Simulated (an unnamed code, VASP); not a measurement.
# AlGa8N9 (random wurtzite alloy of AlN and GaN): VASP beside the unnamed code, part 2 of 3

One calculation is typed for both programs; each brings its own data sets. How far apart do they land? The cell is taken from a series of runs on this material, whose earlier steps may have relaxed, scaled, displaced or heated it; both programs get it as it stands.

VASP 6.6.1 and the unnamed code.

So far. Step 2 (VASP: single point, PBE, pair 1): The run ends at a pressure of 5.83 GPa, with forces up to 1.5 eV/Å.

### Step 3. The unnamed code: single point, PBE, pair 1

Level of this step: the unnamed code beside VASP: Kohn-Sham DFT, plane waves, PBE (unnamed code).

The unnamed code runs on its PAW soft_1 files.

The same cell, functional, mesh and smearing now go to the unnamed code, which takes its cutoff from its data sets.

File input.yaml:

```yaml
crystal:
  lattice:
    - [9.5412, 0.0, 0.0]
    - [-4.7706, 8.26292, 0.0]
    - [0.0, 0.0, 10.3248]
  atoms:
    - { symbol: Ga, position: [0.00174, 0.00209, 0.00104] }
    - { symbol: "N", position: [0.11097, 0.22507, 0.06157] }
    - { symbol: Ga, position: [0.11106, 0.22216, 0.24815] }
    - { symbol: "N", position: [0.99679, 0.00156, 0.31006] }
    - { symbol: Ga, position: [0.00143, 0.00159, 0.49914] }
    - { symbol: "N", position: [0.10951, 0.22443, 0.56159] }
    - { symbol: Al, position: [0.11062, 0.22395, 0.74728] }
    - { symbol: "N", position: [0.00296, 0.00467, 0.81026] }
    - { symbol: Ga, position: [0.99935, 0.33635, 0.00044] }
    - { symbol: "N", position: [0.10484, 0.55231, 0.06138] }
    - { symbol: Ga, position: [0.10875, 0.55464, 0.24852] }
    - { symbol: "N", position: [0.99882, 0.33455, 0.31192] }
    - { symbol: Ga, position: [0.00174, 0.33772, 0.49651] }
    - { symbol: "N", position: [0.11028, 0.55478, 0.5623] }
    - { symbol: Al, position: [0.10684, 0.55215, 0.74993] }
    - { symbol: "N", position: [0.99954, 0.33495, 0.81049] }
    - { symbol: Ga, position: [0.9963, 0.66499, 0.99739] }
    - { symbol: "N", position: [0.11084, 0.8876, 0.05951] }
    - { symbol: Ga, position: [0.10932, 0.88932, 0.25374] }
    - { symbol: "N", position: [0.99682, 0.66461, 0.31054] }
    - { symbol: Ga, position: [0.99405, 0.66394, 0.50254] }
    - { symbol: "N", position: [0.11146, 0.88868, 0.56334] }
    - { symbol: Ga, position: [0.11448, 0.8901, 0.74909] }
    - { symbol: "N", position: [0.00171, 0.67029, 0.80837] }
    - { symbol: Al, position: [0.33718, 0.00104, 0.00054] }
    - { symbol: "N", position: [0.44711, 0.22272, 0.06061] }
    - { symbol: Ga, position: [0.44666, 0.22701, 0.2482] }
    - { symbol: "N", position: [0.33069, 0.99883, 0.31298] }
    - { symbol: Ga, position: [0.33365, 0.99808, 0.50202] }
    - { symbol: "N", position: [0.44485, 0.21938, 0.55933] }
    - { symbol: Ga, position: [0.44529, 0.22201, 0.74905] }
    - { symbol: "N", position: [0.33178, 2.0e-05, 0.81321] }
    - { symbol: Ga, position: [0.3367, 0.33259, 0.99941] }
    - { symbol: "N", position: [0.4457, 0.55824, 0.06254] }
    - { symbol: Ga, position: [0.44396, 0.55235, 0.2491] }
    - { symbol: "N", position: [0.33441, 0.3368, 0.31409] }
    - { symbol: Ga, position: [0.33644, 0.33558, 0.50213] }
    - { symbol: "N", position: [0.44975, 0.56212, 0.56085] }
    - { symbol: Ga, position: [0.45061, 0.55954, 0.75185] }
    - { symbol: "N", position: [0.33562, 0.33569, 0.8082] }
    - { symbol: Ga, position: [0.32958, 0.66641, 0.99887] }
    - { symbol: "N", position: [0.4443, 0.88882, 0.06603] }
    - { symbol: Ga, position: [0.44168, 0.88618, 0.25007] }
    - { symbol: "N", position: [0.33178, 0.66652, 0.31068] }
    - { symbol: Al, position: [0.33231, 0.66557, 0.50026] }
    - { symbol: "N", position: [0.44092, 0.88824, 0.5627] }
    - { symbol: Ga, position: [0.44649, 0.89161, 0.74883] }
    - { symbol: "N", position: [0.33693, 0.66967, 0.81043] }
    - { symbol: Ga, position: [0.67037, 0.0034, 0.00177] }
    - { symbol: "N", position: [0.78066, 0.22514, 0.05807] }
    - { symbol: Ga, position: [0.77935, 0.22243, 0.24836] }
    - { symbol: "N", position: [0.6683, 0.99816, 0.31302] }
    - { symbol: Ga, position: [0.66785, 0.00376, 0.50259] }
    - { symbol: "N", position: [0.7753, 0.2258, 0.56374] }
    - { symbol: Ga, position: [0.78239, 0.22058, 0.75346] }
    - { symbol: "N", position: [0.6685, 0.00348, 0.81138] }
    - { symbol: Ga, position: [0.66574, 0.33304, 0.99828] }
    - { symbol: "N", position: [0.77683, 0.55571, 0.06348] }
    - { symbol: Ga, position: [0.77489, 0.5535, 0.24915] }
    - { symbol: "N", position: [0.66769, 0.33261, 0.30993] }
    - { symbol: Ga, position: [0.66505, 0.33264, 0.49687] }
    - { symbol: "N", position: [0.77949, 0.55817, 0.56201] }
    - { symbol: Ga, position: [0.77557, 0.55488, 0.74888] }
    - { symbol: "N", position: [0.66478, 0.33157, 0.81263] }
    - { symbol: Ga, position: [0.66554, 0.66649, 0.00156] }
    - { symbol: "N", position: [0.78168, 0.89608, 0.06096] }
    - { symbol: Ga, position: [0.77634, 0.88648, 0.24943] }
    - { symbol: "N", position: [0.66813, 0.66565, 0.31098] }
    - { symbol: Ga, position: [0.66676, 0.66096, 0.50282] }
    - { symbol: "N", position: [0.78005, 0.88809, 0.5575] }
    - { symbol: Ga, position: [0.77719, 0.88965, 0.74876] }
    - { symbol: "N", position: [0.66423, 0.6657, 0.81124] }
kpoints:
  mp_grid: { grid: [1, 1, 1] }
hamiltonian:
  xc: pbe
  pseudopotentials: { kind: paw, paw: { folder: soft_1 } }
scf:
  occupations: { method: fermi_dirac, width: 0.025 }
output:
  forces: true
```

The run is started by

```
$ dft run input.yaml --threads 4 --pin off --max-ram 8192MiB --backend cpu --events-out ev --progress --plain --runs-dir out
```

Numbers of over 12 decimals in the logs are rounded to 6 here.

Log:

```text
Engine: dft, aarch64-unknown-linux-gnu
Pseudopotentials: kind: paw
Pseudopotential: Ga, paw, valence charge 13, recommended cutoff 420 eV (normal), soft_1/Ga.paw
Pseudopotential: N, paw, valence charge 5, recommended cutoff 420 eV (normal), soft_1/N.paw
Pseudopotential: Al, paw, valence charge 3, recommended cutoff 420 eV (normal), soft_1/Al.paw
Functional definition: PBE
  parameter kappa = 0.804
  parameter beta = 0.066725
  exchange = pbe_x(kappa = kappa, mu = beta*pi^2/3)
  correlation = pbe_c(beta = beta)
Crystal: 72 atoms, lattice volume = 813.988 Å³
Basis set: ecut = 420 eV, 15863 PW (Γ), exchange–correlation on 128×128×144 points (8 copies of the dense FFT grid, shifted against one another)
Bands: 376, of which v1, the nominal top of the filled ones, is band 304 counted from 1 (303 counted from 0)
Symmetry: 1 space group operations
Space group: P1 (ITA 1), of the structure as read, at distance tolerance 9.3e-5 Å
k-points: 1
Non-local potential: Ga, projectors of the file, l = 0: 2, l = 1: 2, l = 2: 3, l = 3: 1
Non-local potential: N, projectors of the file, l = 0: 2, l = 1: 2, l = 2: 1
Non-local potential: Al, projectors of the file, l = 0: 2, l = 1: 2, l = 2: 1
PAW form: soft (Blöchl's): semilocal exchange-correlation on the pseudo side does not see the compensation charge
PAW one-centre angular grid: Ga, 590 points (default); XC on 64 Gauss nodes
PAW one-centre angular grid: N, 110 points (default); XC on 64 Gauss nodes
PAW one-centre angular grid: Al, 110 points (default); XC on 64 Gauss nodes
Initial density: superposition of atomic densities (chi_scale 0.1, normalization cell, long waves kept (reshape's long-wave potential 0.21 eV rms))
Initial wavefunctions: pseudopotential atomic-orbital guess
Functional: x = pbe(κ = 0.804, μ = 0.219515), c = pbe(β = 0.066725)
SCF iter   1: F=—  HF=-137093.419864 eV  |F-HF|=—  |Δ(HF+E_count)|=         —  Δρ=1.19e-1  dr2=1.05e2  ethr=3.10e-3  ⟨swp⟩=5.0  Hψ=1180  notcnv=0  defer=15
preconditioner: auto → Resta (q_TF=auto, 2.599 Å⁻¹)  ε∞=4.7  [insulator: Δε(μ)=2.973 eV  Ē_g=16.768 eV  σ=0.025 eV  W_gap=1.00  n_scr=236 (ndim 8)  ℏωp=32.1 eV  f_vac=0.000  D(μ)=0.00/eV (n_scr^D=0)  ε∞_Penn≈4.7]
SCF iter   2: F=—  HF=-137065.935189 eV  |F-HF|=—  |Δ(HF+E_count)|=    2.75e1  Δρ=4.86e-2  dr2=1.11e1  ethr=3.10e-3  ⟨swp⟩=2.0  Hψ=741  notcnv=0  defer=68
SCF iter   3: F=—  HF=-137064.025161 eV  |F-HF|=—  |Δ(HF+E_count)|=    1.91e0  Δρ=1.95e-2  dr2=2.25e0  ethr=1.83e-3  ⟨swp⟩=2.0  Hψ=312  notcnv=0  defer=68
SCF iter   4: F=—  HF=-137063.790575 eV  |F-HF|=—  |Δ(HF+E_count)|=   2.35e-1  Δρ=3.07e-3  dr2=9.15e-2  ethr=3.71e-4  ⟨swp⟩=3.0  Hψ=616  notcnv=0  defer=68
SCF iter   5: F=—  HF=-137063.796559 eV  |F-HF|=—  |Δ(HF+E_count)|=   5.98e-3  Δρ=2.89e-3  dr2=3.70e-2  ethr=1.51e-5  ⟨swp⟩=2.0  Hψ=615  notcnv=0  defer=45
automatic band count: iteration 5 solves 353 bands in place of 376: the levels show a gap, and the empty bands left out lie too high to hold charge; the band table lists the bands solved (type scf.n_extra_bands for more)
SCF iter   6: F=—  HF=-137063.811375 eV  |F-HF|=—  |Δ(HF+E_count)|=   1.48e-2  Δρ=1.10e-3  dr2=6.48e-3  ethr=6.08e-6  ⟨swp⟩=2.0  Hψ=580  notcnv=0  defer=45
SCF iter   7: F=—  HF=-137063.815287 eV  |F-HF|=—  |Δ(HF+E_count)|=   3.91e-3  Δρ=2.98e-4  dr2=7.02e-4  ethr=1.07e-6  ⟨swp⟩=2.0  Hψ=612  notcnv=0  defer=45
SCF iter   8: F=—  HF=-137063.815530 eV  |F-HF|=—  |Δ(HF+E_count)|=   2.43e-4  Δρ=7.35e-5  dr2=4.83e-5  ethr=1.15e-7  ⟨swp⟩=2.0  Hψ=612  notcnv=0  defer=45
SCF iter   9: F=—  HF=-137063.815863 eV  |F-HF|=—  |Δ(HF+E_count)|=   3.33e-4  Δρ=1.98e-5  dr2=3.16e-6  ethr=7.95e-9  ⟨swp⟩=2.0  Hψ=657  notcnv=0  defer=45
SCF iter  10: F=—  HF=-137063.815865 eV  |F-HF|=—  |Δ(HF+E_count)|=   1.71e-6  Δρ=1.25e-5  dr2=1.16e-6  ethr=5.21e-10  ⟨swp⟩=2.0  Hψ=612  notcnv=0  defer=45
SCF iter  11: F=-137063.815864 eV  HF=-137063.815864 eV  |F-HF|=1.16e-8  |Δ(HF+E_count)|=   1.74e-7  Δρ=2.57e-6  dr2=5.17e-8  ethr=1.64e-11  ⟨swp⟩=2.0  Hψ=1272  notcnv=0
SCF 1 converged in 11 iterations: F = -137063.815864 eV  dr2 = 5.17e-8
  greatest PAW one-centre occupation: 0.995 electrons in one spin orbital (limit 2), on the Ga atom at site 38 (counted from 0), in its partial waves of l = 2
SCF converged after 11 iterations
Free energy (F): -137063.815864 eV
Harris-Foulkes:  -137063.815864 eV  (|F-HF|=1.16e-8)
Internal energy: -137063.815864 eV  (E = F + TS)
E sigma→0 (E₀):  -137063.815864 eV
Fermi energy:    10.594036 eV
--- Per-component energies (eV) ---
  E_band       = -130.175903
  E_kinetic    = 8357.699361
  E_local      = -49805.547870  (includes V_loc(G=0)·N_el)
  E_nonlocal   = -1567.205154
  E_hartree    = 30793.178663
  E_xc         = -4310.753741
  E_vxc        = -4619.303999  (∫ρ·V_xc dr)
  E_paw        = -70396.745028  (= ΣΔE_a)
  E_vpaw       = -14082.212846  (= ΣTr[D̂ρ^β])
  E_aug_tail   = 0.025660  (compensation charges beyond the density's cutoff)
  E_ewald      = -50134.467756
  E_smearing   = -0.000000  (= −TS)
  E_closure    = 0.000000  (closes the sum)
  Σ components = -137063.815864   (vs F -137063.815864, Δ=0.00e0)
--- Forces (eV/Å), atoms counted from 1 ---
  atom   1  Ga     0.26700693    -0.02968219    -0.42054138
  atom   2  N      0.44639119     0.14977758    -0.19963640
  atom   3  Ga    -0.09330574     0.22307302     0.38507861
  atom   4  N      0.55368866    -0.00065129     0.17694060
  atom   5  Ga     0.03327773     0.01999790     0.06378122
  atom   6  N      0.37773627     0.09253375     0.63370334
  atom   7  Al     0.25067498     0.02612671     0.43922673
  atom   8  N     -0.16497956     0.48701973    -0.27278761
  atom   9  Ga     0.52196465    -0.40575834    -0.37800522
  atom  10  N      0.38206875     0.68447186    -0.19213531
  atom  11  Ga     0.03673414     0.32474106     0.30736561
  atom  12  N      0.29253447    -0.15211317    -0.46995368
  atom  13  Ga    -0.30761443    -0.53989315     0.60737611
  atom  14  N      0.68478458     0.68761109     0.53667276
  atom  15  Al     0.38912023     0.70448288    -0.03205699
  atom  16  N      1.26816220     0.51258784    -0.31165902
  atom  17  Ga     0.03112494     0.44601040     0.15551978
  atom  18  N      0.82746022     0.62796635     0.09037549
  atom  19  Ga     0.02524778    -0.19449442    -0.65411889
  atom  20  N      0.01571172     0.13209403     0.42281284
  atom  21  Ga     1.04981790     0.60806362    -0.59499987
  atom  22  N     -0.16290072    -0.01282135    -0.50614770
  atom  23  Ga    -0.65666761     0.25500875     0.27221515
  atom  24  N      0.53948658    -1.18419437    -0.09229174
[...]
atom  65  Ga     0.14820420     0.54637650    -0.10331342
  atom  66  N      0.04368914    -0.92887233     0.01865412
  atom  67  Ga    -0.11950554     0.10155970     0.15132169
  atom  68  N     -0.32275995    -0.20761221     0.19870037
  atom  69  Ga    -0.40864463     1.18122406    -0.88705274
  atom  70  N     -0.45506442     0.02579256     0.60032379
  atom  71  Ga     0.48094017     0.11933131    -0.08648031
  atom  72  N      0.84368134     0.60021783     0.37091627
  max |Σ_I F_I| component: 7.80e-5 eV/Å
```

The job ended after 10 s (4 threads of Arm Neoverse V1, shared host; peak memory 1.2 GiB).

### Step 4. Comparison

Known differences besides the potentials themselves: the cutoff is 420 eV in the unnamed code and 520 eV in VASP (PREC = Accurate, projectors in real space). Total energies have different zeros and are not compared.

The two programs side by side:

```tsv
quantity	unnamed code	VASP	difference
gap on the k mesh (eV)	2.087	2.093	-0.006
```

Forces on 9 of the 72 atoms, those with the largest forces and the largest differences (eV/Å; atoms numbered as in POSCAR):

```tsv
atom	unnamed code x, y, z	VASP x, y, z
Ga9	1.050, 0.608, -0.595	1.044, 0.603, -0.591
Ga24	-1.039, 0.540, -0.641	-1.029, 0.536, -0.637
Ga31	-0.409, 1.181, -0.887	-0.410, 1.179, -0.880
N40	1.268, 0.513, -0.312	1.270, 0.513, -0.321
N53	-0.522, 0.524, -1.296	-0.534, 0.531, -1.290
N55	0.761, -0.943, -0.516	0.752, -0.950, -0.517
N56	-1.155, -0.752, -0.222	-1.164, -0.757, -0.227
N63	-0.243, -1.061, 0.164	-0.244, -1.048, 0.159
N68	0.844, 0.600, 0.371	0.832, 0.592, 0.365
```

The forces differ by 4.5 meV/Å r.m.s., which is 1.0 % of the r.m.s. force of 0.468 eV/Å (both taken over all components). A gap on the mesh is an upper bound, since the band edges may lie between its points.

### Step 5. VASP: single point, PBE, pair 2

A single point takes one fixed geometry, so differences don't come from the geometry; what else differs is listed under the comparison. The cell compared in this pair holds 837.99 Å³, against 813.99 Å³ for the pair before.

File INCAR:

```
SYSTEM = AlGa8N9
PREC = Accurate
ENCUT = 600
EDIFF = 1E-06
NELM = 120
ISMEAR = -1
SIGMA = 0.025
LREAL = Auto
ALGO = Normal
GGA = PE
NBANDS = 360
LORBIT = 11
LWAVE = .FALSE.
LCHARG = .FALSE.
ISIF = 2
LASPH = .TRUE.
GGA_COMPAT = .FALSE.
EFERMI = MIDGAP
NCORE = 2
```

File POSCAR:

```
AlGa8N9
1.0
    9.6474800000     -0.0002300000     -0.0000300000
   -4.8239400000      8.3552900000      0.0000300000
   -0.0000300000      0.0000100000     10.3961100000
Ga N Al
32 36 4
Direct
    0.0010700000      0.0010200000      0.9988400000
    0.1111100000      0.2230300000      0.2501200000
    0.0009200000      0.0015200000      0.5011600000
    0.0009700000      0.3346400000      0.9978400000
    0.1121700000      0.5563600000      0.2514200000
    0.0020700000      0.3352400000      0.5025100000
    0.0013300000      0.6676300000      0.9988600000
    0.1113700000      0.8895300000      0.2489300000
    0.0017700000      0.6671500000      0.5012300000
    0.1121900000      0.8899300000      0.7512700000
    0.4440400000      0.2224500000      0.2488400000
    0.3334700000      0.9997600000      0.4999900000
    0.4432100000      0.2217200000      0.7511400000
    0.3331700000      0.3333000000      0.9989600000
    0.4435400000      0.5565000000      0.2513000000
    0.3325500000      0.3339600000      0.5012200000
    0.4425700000      0.5554900000      0.7488100000
    0.3329800000      0.6678500000      0.9989600000
    0.4434800000      0.8881900000      0.2501500000
    0.4428900000      0.8886700000      0.7500500000
    0.6656000000      0.0003400000      0.9999800000
    0.7786700000      0.2231600000      0.2500100000
    0.6655100000      0.9996200000      0.4998800000
    0.7794900000      0.2236200000      0.7498300000
    0.6660300000      0.3331800000      0.9999000000
    0.7782700000      0.5563700000      0.2498600000
    0.6664100000      0.3336600000      0.4997200000
    0.7786800000      0.5560800000      0.7497000000
    0.6664100000      0.6671100000      0.9997800000
    0.7782200000      0.8896400000      0.2498900000
    0.6658600000      0.6671500000      0.4997900000
    0.7786600000      0.8902800000      0.7497500000
    0.1110200000      0.2231100000      0.0609800000
    0.0005700000      0.0007300000      0.3114800000
    0.1113000000      0.2226500000      0.5672100000
    0.0029600000      0.0063900000      0.8090600000
    0.1113600000      0.5558800000      0.0620700000
    0.0004800000      0.3340600000      0.3130300000
    0.1170800000      0.5591700000      0.5651700000
    0.0060900000      0.3372400000      0.8066100000
    0.1163700000      0.8919900000      0.0583700000
    0.0005400000      0.6675900000      0.3116100000
    0.1116300000      0.8897100000      0.5621800000
    0.0031500000      0.6640400000      0.8086900000
    0.4414300000      0.2173100000      0.0586600000
    0.3333300000      0.0005700000      0.3110000000
    0.4442900000      0.2223300000      0.5618200000
    0.3336700000      0.0003200000      0.8171600000
    0.4438100000      0.5560800000      0.0613400000
    0.3333000000      0.3335300000      0.3116000000
    0.4416700000      0.5589000000      0.5589300000
    0.3280000000      0.3314800000      0.8089500000
    0.4412900000      0.8915300000      0.0597400000
    0.3332400000      0.6674700000      0.3178400000
    0.4415700000      0.8840400000      0.5599000000
    0.3276800000      0.6643700000      0.8093600000
    0.7789700000      0.2232900000      0.0604300000
    0.6663600000      0.0004200000      0.3104700000
    0.7778100000      0.2226500000      0.5608300000
    0.6662300000      0.0004300000      0.8107900000
    0.7784600000      0.5564300000      0.0604900000
    0.6663600000      0.3336700000      0.3103400000
    0.7779600000      0.5562000000      0.5606900000
    0.6667400000      0.3337800000      0.8110500000
    0.7783100000      0.8897600000      0.0605200000
    0.6667000000      0.6672100000      0.3107200000
    0.7778700000      0.8895000000      0.5608800000
    0.6661200000      0.6668900000      0.8104600000
    0.1112300000      0.2236400000      0.7508600000
    0.1116800000      0.5555600000      0.7497500000
    0.3334600000      0.0003300000      0.0009500000
    0.3325200000      0.6670500000      0.5022700000
```

File KPOINTS:

```
Automatic mesh
0
Gamma
1 1 1
0 0 0
```

The projector-augmented-wave data sets are Ga_d, N and Al (PBE family, release 64).

The run is started by

```
$ mpirun -np 8 vasp_gam
```

Log:

```text
[... set-up lines as in an earlier step ...]
 entering main loop
       N       E                     dE             d eps       ncg     rms          rms(c)
DAV:   1     0.159566733412E+05    0.15957E+05   -0.24110E+05   752   0.379E+03
DAV:   2     0.386502894146E+04   -0.12092E+05   -0.11467E+05   720   0.110E+03
DAV:   3     0.178890044549E+03   -0.36861E+04   -0.34692E+04   872   0.381E+02
DAV:   4    -0.431127119773E+03   -0.61002E+03   -0.58237E+03   784   0.154E+02
[...]
DAV:  18    -0.443613492063E+03   -0.86969E-05   -0.86384E-05  1032   0.354E-02    0.521E-03
DAV:  19    -0.443613493240E+03   -0.11771E-05   -0.14496E-05   680   0.202E-02    0.265E-03
DAV:  20    -0.443613494062E+03   -0.82256E-06   -0.69267E-06   648   0.152E-02
   1 F= -.44361349E+03 E0= -.44361349E+03  d E =-.309186E-16
```

Hardware: 8 MPI ranks of AMD EPYC 7R43 (Zen 3), shared host.

OUTCAR, selected parts (step 5):

```text
 POSITION                                       TOTAL-FORCE (eV/Angst)
 -----------------------------------------------------------------------------------
      0.00537      0.00853     10.38405        -0.000044      0.001796     -0.000035
     -0.00396      1.86346      2.60028        -0.001424      0.000249     -0.001318
      0.00153      0.01270      5.21011         0.000259     -0.002142      0.000521
     -1.60496      2.79602     10.37366        -0.000120     -0.000643      0.001995
     -1.60170      4.64853      2.61380        -0.000613     -0.002957      0.000518
     -1.59722      2.80103      5.22416        -0.001150     -0.002883     -0.002512
     -3.20781      5.57825     10.38428         0.001396     -0.001183      0.000541
     -3.21661      7.43226      2.58793        -0.000729      0.001626      0.003361
     -3.20123      5.57424      5.21086        -0.002452      0.003059      0.000074
     -3.21064      7.43560      7.81031         0.000695     -0.000259     -0.001320
      3.21077      1.85853      2.58696         0.000258     -0.000096      0.002524
     -1.60565      8.35321      5.19797        -0.000968      0.000795     -0.001400
      3.20627      1.85244      7.80893         0.002494      0.001109     -0.000129
      1.60640      2.78475     10.38530        -0.002375     -0.000145      0.000252
[...]
-----------------------------------------------------------------------------------
    total drift:                                0.001518      0.004059      0.014147

  FREE ENERGIE OF THE ION-ELECTRON SYSTEM (eV)
  ---------------------------------------------------
  free  energy   TOTEN  =      -443.6134940623 eV

  energy  without entropy=     -443.6134940623  energy(sigma->0) =     -443.61349406
```

The run ends at a pressure of -0.13 GPa, with forces up to 0.020 eV/Å.

(Continued in part 3 of 3.)

[Lines on the potential files, build, host, timing and source positions are cut from VASP's logs without a mark.]

[Logs are printed without paths, hosts, clocks, repeated set-up lines and the standing remarks that a program may print on its own settings, such as how far it seeks lower states.]

[Hosts, paths, dates, database ids (printed as entryN), source tags and the programs' standing remarks are cut or masked in the printed files.]

[VASP runs that did not converge can be left out without a line of their own.]
